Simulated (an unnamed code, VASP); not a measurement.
# Cross-check of HfTeSe between VASP and the unnamed code

One calculation is typed for both programs; each brings its own data sets. How far apart do they land? Of the first pair: The structure shown is the start of the unnamed-code relaxation below; VASP solves that cell, so the two are compared at the walk's first step.

Method: plane waves, with VASP 6.6.1 beside it; PBEsol, in the unnamed code.

### 1. Starting point

The cell holds 3 atoms: 1 Hf, 1 Se and 1 Te. Its edges and angles: a = 3.785 Å, b = 3.785 Å, c = 30.000 Å, α = 90.0°, β = 90.0°, γ = 120.0°. Vacuum lies along c.

### 2. The unnamed code: relaxation, PBEsol

The unnamed code runs on its default PAW (the set named soft_2) files.

The two programs are compared at the cell with which this relaxation starts, whose forces are those of its first step.

The input, input.yaml:

```yaml
crystal:
  lattice:
    - [3.784516441, 0.0, 0.0]
    - [-1.8922582205, 3.2774873789, 0.0]
    - [0.0, 0.0, 30.0]
  atoms:
    - { symbol: Hf, position: [0.0, 0.0, 0.3364967277] }
    - { symbol: Se, position: [0.3333333333, 0.6666666667, 0.3860224122] }
    - { symbol: Te, position: [0.6666666667, 0.3333333333, 0.2741475267] }
  periodic: [true, true, false]
kpoints:
  mp_grid: { grid: [12, 12, 1] }
hamiltonian:
  xc: pbesol
scf:
  occupations: { method: gaussian, width: 0.1 }
output:
  forces: true
  stress: true
  eigenvalues: true
  write_density: true
  write_potential: true
  elf: true
  volumetric_format: npy
relax:
  adjacent_minimum: "off"
  f_tol: 0.005
  max_steps: 80
  cell: { stress_2d_tol: 0.02 }
```

Command:

```sh
dft run input.yaml --threads 8 --pin off --max-ram 14336MiB --backend cpu --events-out ev --progress --plain --runs-dir out
```

Numbers of over 12 decimals in the logs are rounded to 6 here.

What it wrote:

```text
Engine: dft, aarch64-unknown-linux-gnu
Pseudopotentials: kind: paw
Pseudopotential: Hf, paw, valence charge 26, recommended cutoff 420 eV (normal), Hf.paw
Pseudopotential: Se, paw, valence charge 16, recommended cutoff 420 eV (normal), Se.paw
Pseudopotential: Te, paw, valence charge 16, recommended cutoff 420 eV (normal), Te.paw
Functional definition: PBEsol
  exchange = pbesol_x
  correlation = pbesol_c
Crystal: 3 atoms, lattice volume = 372.111 Å³
Basis set: ecut = 420 eV, 7265 PW (Γ), exchange–correlation on 54×54×432 points (8 copies of the dense FFT grid, shifted against one another)
Bands: 35, of which v1, the nominal top of the filled ones, is band 29 counted from 1 (28 counted from 0)
Symmetry: 6 space group operations
Space group: P3m1 (ITA 156), of the structure as read, at distance tolerance 7.2e-5 Å
k-points: 19 of 144 (time reversal used)
Non-local potential: Hf, projectors of the file, l = 0: 3, l = 1: 2, l = 2: 2, l = 3: 3
Non-local potential: Se, projectors of the file, l = 0: 2, l = 1: 2, l = 2: 3, l = 3: 1
Non-local potential: Te, projectors of the file, l = 0: 2, l = 1: 2, l = 2: 2, l = 3: 2
PAW form: soft (Blöchl's): semilocal exchange-correlation on the pseudo side does not see the compensation charge
PAW frozen core: Hf, regenerated for the run's functional, and the local potential with it (the file was generated under x = pbe(κ = 0.804, μ = 0.219515), c = pbe(β = 0.066725))
PAW frozen core: Se, regenerated for the run's functional, and the local potential with it (the file was generated under x = pbe(κ = 0.804, μ = 0.219515), c = pbe(β = 0.066725))
PAW frozen core: Te, regenerated for the run's functional, and the local potential with it (the file was generated under x = pbe(κ = 0.804, μ = 0.219515), c = pbe(β = 0.066725))
PAW one-centre angular grid: Hf, 590 points (default); XC on 64 Gauss nodes
PAW one-centre angular grid: Se, 590 points (default); XC on 64 Gauss nodes
PAW one-centre angular grid: Te, 590 points (default); XC on 64 Gauss nodes
Initial density: superposition of atomic densities (neutral atoms: chi_scale 0, normalization atom), corrected by the library's trained network
Initial wavefunctions: pseudopotential atomic-orbital guess
Functional: x = pbesol(κ = 0.804, μ = 0.123457), c = pbesol(β = 0.046)
SCF iter   1: F=—  HF=-27926.861463 eV  |F-HF|=—  |Δ(HF+E_count)|=         —  Δρ=1.99e-3  dr2=1.22e-1  ethr=1.77e-3  ⟨swp⟩=12.8  Hψ=3904  notcnv=0
preconditioner: auto → LDOS  [metal: Δε(μ)=0.035 eV  Ē_g=11.824 eV  σ=0.100 eV  W_gap=0.19  n_scr=48 (ndim 8)  ℏωp=10.5 eV  f_vac=0.766  D(μ)=1.09/eV (n_scr^D=6)  β→1.0]
SCF iter   2: F=—  HF=-27926.863142 eV  |F-HF|=—  |Δ(HF+E_count)|=   1.68e-3  Δρ=1.54e-3  dr2=7.52e-2  ethr=2.11e-4  ⟨swp⟩=3.6  Hψ=1669  notcnv=0  defer=26
SCF iter   3: F=—  HF=-27926.853732 eV  |F-HF|=—  |Δ(HF+E_count)|=   9.41e-3  Δρ=3.41e-4  dr2=2.85e-3  ethr=1.30e-4  ⟨swp⟩=2.8  Hψ=953  notcnv=0  defer=26
SCF iter   4: F=—  HF=-27926.853741 eV  |F-HF|=—  |Δ(HF+E_count)|=   8.73e-6  Δρ=1.41e-4  dr2=1.00e-4  ethr=4.91e-6  ⟨swp⟩=3.0  Hψ=1325  notcnv=0  defer=26
SCF iter   5: F=—  HF=-27926.853805 eV  |F-HF|=—  |Δ(HF+E_count)|=   6.42e-5  Δρ=3.90e-5  dr2=3.94e-6  ethr=1.72e-7  ⟨swp⟩=3.0  Hψ=1446  notcnv=0  defer=26
SCF iter   6: F=—  HF=-27926.853809 eV  |F-HF|=—  |Δ(HF+E_count)|=   3.68e-6  Δρ=1.32e-5  dr2=4.70e-7  ethr=6.80e-9  ⟨swp⟩=3.3  Hψ=1491  notcnv=0  defer=26
SCF iter   7: F=-27926.853810 eV  HF=-27926.853810 eV  |F-HF|=3.10e-7  |Δ(HF+E_count)|=   6.12e-7  Δρ=5.94e-6  dr2=9.15e-8  ethr=1.72e-10  ⟨swp⟩=25.8  Hψ=8161  notcnv=0
SCF 1 converged in 7 iterations: F = -27926.853810 eV  dr2 = 9.15e-8
  greatest PAW one-centre occupation: 1.000 electrons in one spin orbital (limit 2), on the Se atom at site 1 (counted from 0), in its partial waves of l = 2
relax step   1: F+E_penalty+E_count = -27926.85380994 eV  Δ(F+E_penalty+E_count) = +0.000e0 eV  max|allowed force component| = 2.665e-2 eV/Å  Δτ_max = 0.0000 Å  P = +0.104 N/m  Ω = 372.111 Å³  fix = [c, alpha, beta]  reactions: c +0.000 N/m  (7 SCF iters, dr2 threshold 1.00e-7 eV, accepted)
[...]
relax step   3: F+E_penalty+E_count = -27926.85399686 eV  Δ(F+E_penalty+E_count) = -2.429e-5 eV  max|allowed force component| = 3.696e-2 eV/Å  Δτ_max = 0.0026 Å  P = -0.021 N/m  Ω = 373.950 Å³  energy of the carried Pulay correction = -7.586e-5 eV  fix = [c, alpha, beta]  reactions: c -0.000 N/m  (5 SCF iters, dr2 threshold 7.75e-8 eV, accepted)
[...]
relax step   4: F+E_penalty+E_count = -27926.85405895 eV  Δ(F+E_penalty+E_count) = -6.208e-5 eV  max|allowed force component| = 2.835e-3 eV/Å  Δτ_max = 0.0023 Å  P = +0.005 N/m  Ω = 374.026 Å³  energy of the carried Pulay correction = -7.898e-5 eV  fix = [c, alpha, beta]  reactions: c +0.000 N/m  (4 SCF iters, dr2 threshold 8.54e-8 eV, accepted)
[...]
relax step   5: F+E_penalty+E_count = -27926.85413559 eV  Δ(F+E_penalty+E_count) = -7.665e-5 eV  max|allowed force component| = 2.806e-3 eV/Å  Δτ_max = 0.0000 Å  P = +0.005 N/m  Ω = 374.026 Å³  fix = [c, alpha, beta]  reactions: c +0.000 N/m  stress off target by 4.78e-3 N/m on what of the cell is left free  SCF on the basis re-selected at this cell (its energy is not comparable with the rows above)  (8 SCF iters)
basis re-selected at this cell: Δ(F+E_penalty+E_count) = -7.665e-5 eV, ΔP = +0.000 N/m vs the last step (what re-selecting the basis moved, of the pressure what is left beyond the Pulay correction that the steps carried, after the strain that the cell walked since its last selection, with what the two solves' SCF thresholds leave and, on support functions, any second-order correction that the steps lacked; it is no m [...]
SCF converged after 8 iterations
Free energy (F): -27926.854136 eV
Harris-Foulkes:  -27926.854136 eV  (|F-HF|=4.89e-9)
Internal energy: -27926.848698 eV  (E = F + TS)
E sigma→0 (E₀):  -27926.851417 eV
Entropy (-TS):   -0.005437 eV (-1.812 meV/atom)
Fermi energy:    -4.816379 eV
--- Per-component energies (eV) ---
  E_band       = -1694.419783
  E_kinetic    = 721.970456
  E_local      = -155119.066389  (includes V_loc(G=0)·N_el)
  E_nonlocal   = -2139.368256
  E_hartree    = 77024.929173
  E_xc         = -524.210597
  E_vxc        = -467.963210  (∫ρ·V_xc dr)
  E_paw        = -13258.566482  (= ΣΔE_a)
  E_vpaw       = 1260.149989  (= ΣTr[D̂ρ^β])
  E_aug_tail   = -0.000770  (compensation charges beyond the density's cutoff)
  E_ewald      = 65364.829809
  E_core_change = 2.634357  (= ΣΔE_core)
  E_smearing   = -0.005437  (= −TS)
  E_closure    = 0.000000  (closes the sum)
  Σ components = -27926.854136   (vs F -27926.854136, Δ=0.00e0)
--- Forces (eV/Å), atoms counted from 1 ---
  atom   1  Hf     0.00000000    -0.00000000     0.00280605
  atom   2  Se     0.00000000    -0.00000000    -0.00208991
  atom   3  Te     0.00000000     0.00000000    -0.00071623
  max |Σ_I F_I| component: 8.74e-8 eV/Å
--- 2D stress c σ (N/m, compression-positive) ---
        0.004783       0.000000      -0.000000
        0.000000       0.004783       0.000000
       -0.000000       0.000000       0.000000
  P = ½ c Tr σ = 0.0048 N/m
--- Band table (eV; the first three rows and the last of 19) ---
  k-point 0: bands = [... 25 lower, -7.6398, -6.6166, -4.4855, -4.4855, -3.8602, -3.8602, -3.5484, -1.2733, ... 2 higher]
  k-point 1: bands = [... 25 lower, -7.6186, -6.4162, -5.2860, -4.8599, -3.8305, -3.4682, -3.2395, -1.1414 (-1.1414°), ... 2 higher]
  k-point 2: bands = [... 25 lower, -7.5761, -6.5947, -6.0924, -5.3337, -4.0574, -2.9641, -2.8978, -1.4220 (-1.4220°), ... 2 higher]
  k-point 18: bands = [... 25 lower, -8.7337, -7.5894, -7.4848, -7.1525, -3.1236, -2.7270, -2.6518, -0.7879, ... 2 higher]
  ° read free of the cell's end (the report's vacuum.weakly_bound_levels)
--- Relaxed structure (4 steps of the walk, 4 accepted, 1 SCFs on fresh bases) ---
  F+E_penalty+E_count = -27926.85413559 eV   max|allowed force component| = 2.806e-3 eV/Å   (the final SCF, on the basis selected at the relaxed cell)
  cell:  # Å, volume = 374.0263 Å³
    - [3.794243, 0.0, 0]
    - [-1.897121, 3.285911, 0]
    - [0, 0, 30.0]
  atoms:
    - { symbol: Hf, position: [0, 0, 0.336450] }
    - { symbol: Se, position: [0.333333, 0.666667, 0.385832] }
    - { symbol: Te, position: [0.666667, 0.333333, 0.274384] }
```

Elapsed: 22 s, on 8 threads of Arm Neoverse V1, shared host; peak memory 1.1 GiB.

Reading the cycles: dr2 is the Hartree energy of the density residual (eV), the measure of convergence; HF is the Harris–Foulkes estimate of the energy, which meets the free energy F at convergence.

### 3. VASP: single point, PBEsol, start cell, pair 1

The same cell, functional, mesh and smearing now go to VASP, with its own data sets.

Lines of VASP's logs that name or quote its potential files are left out.

The input, INCAR:

```
SYSTEM = HfTeSe
PREC = Accurate
ENCUT = 400
EDIFF = 1E-06
NELM = 120
ISMEAR = 0
SIGMA = 0.1
LREAL = .FALSE.
ALGO = Normal
GGA = PS
NBANDS = 17
LASPH = .TRUE.
LORBIT = 11
LWAVE = .FALSE.
LCHARG = .FALSE.
ISIF = 2
LDIPOL = .TRUE.
IDIPOL = 3
DIPOL = 0.5 0.5 0.332
LVHAR = .TRUE.
GGA_COMPAT = .FALSE.
NELMDL = -8
```

The input, POSCAR:

```
HfTeSe
1.0
    3.7845160000      0.0000000000      0.0000000000
   -1.8922580000      3.2774870000      0.0000000000
    0.0000000000      0.0000000000     30.0000000000
Hf Se Te
1 1 1
Direct
    0.0000000000      0.0000000000      0.3364967333
    0.3333333333      0.6666666667      0.3860224000
    0.6666666667      0.3333333333      0.2741475333
```

The input, KPOINTS:

```
Automatic mesh
0
Gamma
12 12 1
0 0 0
```

Potentials, in the order of the species: Hf_pv, Se and Te (PBE family, release 64).

Command:

```sh
mpirun -np 1 vasp_std
```

What it wrote:

```text
[banner, memory and clock lines left out]
running    1 mpi-ranks, on    1 nodes
 distrk:  each k-point on    1 cores,    1 groups
 distr:  one band on    1 cores,    1 groups

 POSCAR found type information on POSCAR HfSeTe
 POSCAR found :  3 types and       3 ions
|                                                                             |
|               ----> ADVICE to this user running VASP <----                  |
|                                                                             |
|     You enforced a specific xc type in the INCAR file but a different       |
|     [... a line on the potential file left out ...]
|     I HOPE YOU KNOW WHAT YOU ARE DOING!                                     |
|                                                                             |

 LDA part: xc-table for (Slater+PW92), standard interpolation
 POSCAR, INCAR and KPOINTS ok, starting setup
 FFT: planning ... GRIDC
 FFT: planning ... GRID_SOFT
 FFT: planning ... GRID
 WAVECAR not read
 entering main loop
       N       E                     dE             d eps       ncg     rms          rms(c)
DAV:   1     0.950332023441E+02    0.95033E+02   -0.79956E+03   798   0.736E+02
DAV:   2    -0.114843480966E+02   -0.10652E+03   -0.10348E+03   887   0.149E+02
DAV:   3    -0.219121082088E+02   -0.10428E+02   -0.10357E+02   952   0.475E+01
DAV:   4    -0.221006686040E+02   -0.18856E+00   -0.18832E+00   994   0.754E+00
DAV:   5    -0.221028995727E+02   -0.22310E-02   -0.22304E-02   986   0.711E-01
DAV:   6    -0.221029465672E+02   -0.46995E-04   -0.46992E-04  1043   0.843E-02
DAV:   7    -0.221029472299E+02   -0.66272E-06   -0.66275E-06   988   0.920E-03
DAV:   8    -0.221029472390E+02   -0.90704E-08   -0.92144E-08   730   0.116E-03    0.464E+01
DAV:   9    -0.211386091618E+02    0.96434E+00   -0.30491E+00   707   0.773E+00    0.326E+01
DAV:  10    -0.210992873721E+02    0.39322E-01   -0.19873E+00   856   0.703E+00    0.906E+00
DAV:  11    -0.210069297919E+02    0.92358E-01   -0.58274E-01   829   0.371E+00    0.134E+00
DAV:  12    -0.210034099887E+02    0.35198E-02   -0.54240E-02   784   0.116E+00    0.868E-01
DAV:  13    -0.210030850207E+02    0.32497E-03   -0.41088E-03   906   0.355E-01    0.134E-01
DAV:  14    -0.210028948868E+02    0.19013E-03   -0.35727E-04   905   0.875E-02    0.859E-02
[...]
DAV:  20    -0.210034961098E+02   -0.30872E-04   -0.19022E-06   810   0.412E-03    0.365E-03
DAV:  21    -0.210035326148E+02   -0.36505E-04   -0.98702E-07   716   0.308E-03    0.206E-03
DAV:  22    -0.210035490693E+02   -0.16455E-04   -0.11926E-06   708   0.259E-03    0.752E-04
DAV:  23    -0.210035644243E+02   -0.15355E-04   -0.50509E-07   665   0.188E-03    0.702E-04
DAV:  24    -0.210035704403E+02   -0.60160E-05   -0.15610E-07   698   0.971E-04    0.289E-04
DAV:  25    -0.210035732473E+02   -0.28069E-05   -0.61707E-08   688   0.605E-04    0.207E-04
DAV:  26    -0.210035747610E+02   -0.15138E-05   -0.16488E-08   691   0.380E-04    0.148E-04
DAV:  27    -0.210035753880E+02   -0.62701E-06   -0.92189E-09   610   0.235E-04
   1 F= -.21003575E+02 E0= -.21000631E+02  d E =-.588974E-02
```

(Part 1 of 2 ends here.)

[Lines on the potential files, build, host, timing and source positions are cut from VASP's logs without a mark.]

[Logs are printed without paths, hosts, clocks, repeated set-up lines and the standing remarks that a program may print on its own settings, such as how far it seeks lower states.]

[Hosts, paths, dates, database ids (printed as entryN), source tags and the programs' standing remarks are cut or masked in the printed files.]

[VASP runs that did not converge can be left out without a line of their own.]
